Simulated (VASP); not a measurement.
Level of theory: RPBE GGA, VASP's PBE PAW potentials (set 64) (plane waves; VASP).

The input files of a VASP run:

File POSCAR:
```
ZrN
1
    0.0000000000     2.3098092511     2.3098092511
    2.3098092511     0.0000000000     2.3098092511
    2.3098092511     2.3098092511     0.0000000000
Zr N
1 1
Direct
  0.0000000000   0.0000000000   0.0000000000
  0.5000000000   0.5000000000   0.5000000000
```

### INCAR
```
SYSTEM=ZrN
PREC=Accurate; ENCUT=520; LREAL=F
LASPH=T
EDIFF=1E-7; NELM=100; ALGO=Normal
LMAXMIX=4
ISMEAR=-5
GGA=RP
ISIF=2
LWAVE=F; LCHARG=T; LORBIT=11
NEDOS=601
```

### KPOINTS
```
K-points
0
gamma
 15 15 15
```

POTCAR, in this order: Zr_sv N (PBE.64 set). Program: vasp_std.

Output of the run:

### OUTCAR
```
 ion  position               nearest neighbor table
   1  0.000  0.000  0.000-   2 2.31   2 2.31   2 2.31   2 2.31   2 2.31   2 2.31
   2  0.500  0.500  0.500-   1 2.31   1 2.31   1 2.31   1 2.31   1 2.31   1 2.31
  LATTYP: Found a face centered cubic cell.
 ALAT       =     4.6196185022
 Subroutine PRICEL returns:
 Original cell was already a primitive cell.
 Subroutine GETGRP returns: Found 48 space group operations
The static configuration has the point symmetry O_h .
The dynamic configuration has the point symmetry O_h .
 Subroutine INISYM returns: Found 48 space group operations
 Subroutine IBZKPT returns following result:
 Found    120 irreducible k-points:

 Following reciprocal coordinates:
            Coordinates               Weight
  0.000000  0.000000  0.000000      1.000000
  0.066667  0.000000  0.000000      8.000000
  0.133333  0.000000  0.000000      8.000000
  0.200000  0.000000  0.000000      8.000000
  0.266667  0.000000  0.000000      8.000000
  0.333333  0.000000  0.000000      8.000000
  0.400000  0.000000  0.000000      8.000000
  0.466667  0.000000  0.000000      8.000000
  0.066667  0.066667  0.000000      6.000000
  0.133333  0.066667  0.000000     24.000000
  0.200000  0.066667  0.000000     24.000000
  0.266667  0.066667  0.000000     24.000000
  0.333333  0.066667  0.000000     24.000000
  0.400000  0.066667  0.000000     24.000000
  0.466667  0.066667  0.000000     24.000000
 -0.466667  0.066667  0.000000     24.000000
 -0.400000  0.066667  0.000000     24.000000
 -0.333333  0.066667  0.000000     24.000000
 -0.266667  0.066667  0.000000     24.000000
 -0.200000  0.066667  0.000000     24.000000
 -0.133333  0.066667  0.000000     24.000000
 -0.066667  0.066667  0.000000     12.000000
  0.133333  0.133333  0.000000      6.000000
  0.200000  0.133333  0.000000     24.000000
  0.266667  0.133333  0.000000     24.000000
  0.333333  0.133333  0.000000     24.000000
  0.400000  0.133333  0.000000     24.000000
  0.466667  0.133333  0.000000     24.000000
 -0.466667  0.133333  0.000000     24.000000
 -0.400000  0.133333  0.000000     24.000000
 -0.333333  0.133333  0.000000     24.000000
 -0.266667  0.133333  0.000000     24.000000
 -0.200000  0.133333  0.000000     24.000000
 -0.133333  0.133333  0.000000     12.000000
  0.200000  0.200000  0.000000      6.000000
  0.266667  0.200000  0.000000     24.000000
  0.333333  0.200000  0.000000     24.000000
  0.400000  0.200000  0.000000     24.000000
  0.466667  0.200000  0.000000     24.000000
 -0.466667  0.200000  0.000000     24.000000
   k-points           NKPTS =    120   k-points in BZ     NKDIM =    120   number of bands    NBANDS=     12
   number of dos      NEDOS =    601   number of ions     NIONS =      2
   total plane-waves  NPLWV =  13824
   dimension x,y,z NGX =    24 NGY =   24 NGZ =   24
   dimension x,y,z NGXF=    48 NGYF=   48 NGZF=   48
   ions per type =               1   1
   PREC   = accura    normal or accurate (medium, high low for compatibility)
   ISTART =      0    job   : 0-new  1-cont  2-samecut
   ICHARG =      2    charge: 1-file 2-atom 10-const
   ISPIN  =      1    spin polarized calculation?
   LNONCOLLINEAR =      F non collinear calculations
   LSORBIT =      F    spin-orbit coupling
   INIWAV =      1    electr: 0-lowe 1-rand  2-diag
   ENCUT  =  520.0 eV  38.22 Ry    6.18 a.u.   6.07  6.07  6.07*2*pi/ulx,y,z
   NELM   =    100;   NELMIN=  2; NELMDL= -5     # of ELM steps
   EDIFF  = 0.1E-06   stopping-criterion for ELM
   LREAL  =      F    real-space projection
   NLSPLINE    = F    spline interpolate recip. space projectors
   LMAXMIX     =    4 max onsite mixed and CHGCAR
...
```

OSZICAR:
```
       N       E                     dE             d eps       ncg     rms          rms(c)
DAV:   1     0.132441963090E+03    0.13244E+03   -0.95431E+03  2880   0.140E+03
DAV:   2    -0.159520905504E+02   -0.14839E+03   -0.14125E+03  3432   0.370E+02
DAV:   3    -0.225761444983E+02   -0.66241E+01   -0.65093E+01  4060   0.763E+01
DAV:   4    -0.228167801776E+02   -0.24064E+00   -0.24040E+00  3900   0.131E+01
DAV:   5    -0.228211264924E+02   -0.43463E-02   -0.43447E-02  3912   0.162E+00    0.209E+01
DAV:   6    -0.194688970068E+02    0.33522E+01   -0.17518E+01  3576   0.332E+01    0.856E+00
DAV:   7    -0.194160661638E+02    0.52831E-01   -0.12043E+00  3712   0.856E+00    0.583E+00
DAV:   8    -0.194061938340E+02    0.98723E-02   -0.22981E-01  3428   0.437E+00    0.992E-01
DAV:   9    -0.193989587076E+02    0.72351E-02   -0.66401E-02  3692   0.164E+00    0.438E-01
DAV:  10    -0.193986042370E+02    0.35447E-03   -0.51557E-03  3320   0.793E-01    0.209E-01
DAV:  11    -0.193985962695E+02    0.79674E-05   -0.36202E-04  3376   0.222E-01    0.360E-02
DAV:  12    -0.193985926240E+02    0.36456E-05   -0.77731E-06  3948   0.287E-02    0.594E-03
DAV:  13    -0.193985932167E+02   -0.59275E-06   -0.87798E-07  3484   0.830E-03    0.228E-03
DAV:  14    -0.193985931463E+02    0.70407E-07   -0.90204E-08  1932   0.290E-03
   1 F= -.19398593E+02 E0= -.19398593E+02  d E =0.000000E+00
```

### OUTCAR
```
------------------------ aborting loop because EDIFF is reached ----------------------------------------
  FORCE on cell =-STRESS in cart. coord.  units (eV):
  Direction    XX          YY          ZZ          XY          YZ          ZX
  --------------------------------------------------------------------------------------
  Total        0.0007201      0.0007201      0.0007201      0.0000000      0.0000000     -0.0000000
  in kB        0.0468101      0.0468101      0.0468101      0.0000000      0.0000000     -0.0000000
  external PRESSURE =       0.0468101 kB  Pullay stress =       0.0000000 kB
  volume of cell :       24.65
      direct lattice vectors                 reciprocal lattice vectors
     0.000000000  2.309809251  2.309809251    -0.216468091  0.216468091  0.216468091
     2.309809251  0.000000000  2.309809251     0.216468091 -0.216468091  0.216468091
     2.309809251  2.309809251  0.000000000     0.216468091  0.216468091 -0.216468091
  FREE ENERGIE OF THE ION-ELECTRON SYSTEM (eV)
  ---------------------------------------------------
  free  energy   TOTEN  =       -19.3985931463 eV

  energy  without entropy=      -19.3985931463  energy(sigma->0) =      -19.39859315

 total charge

# of ion       s       p       d       tot
------------------------------------------
    1        2.155   6.027   1.639   9.821
    2        1.247   2.460   0.000   3.707
--------------------------------------------------
tot          3.402   8.487   1.639  13.528
```
(Selected blocks of OUTCAR.)

For a metal the tetrahedron method with Blöchl corrections gives inexact stress and forces.

The compound is ZrN in the rock salt structure. It was relaxed first. The electron count is odd and the run is not spin-polarised, which forces a metal.
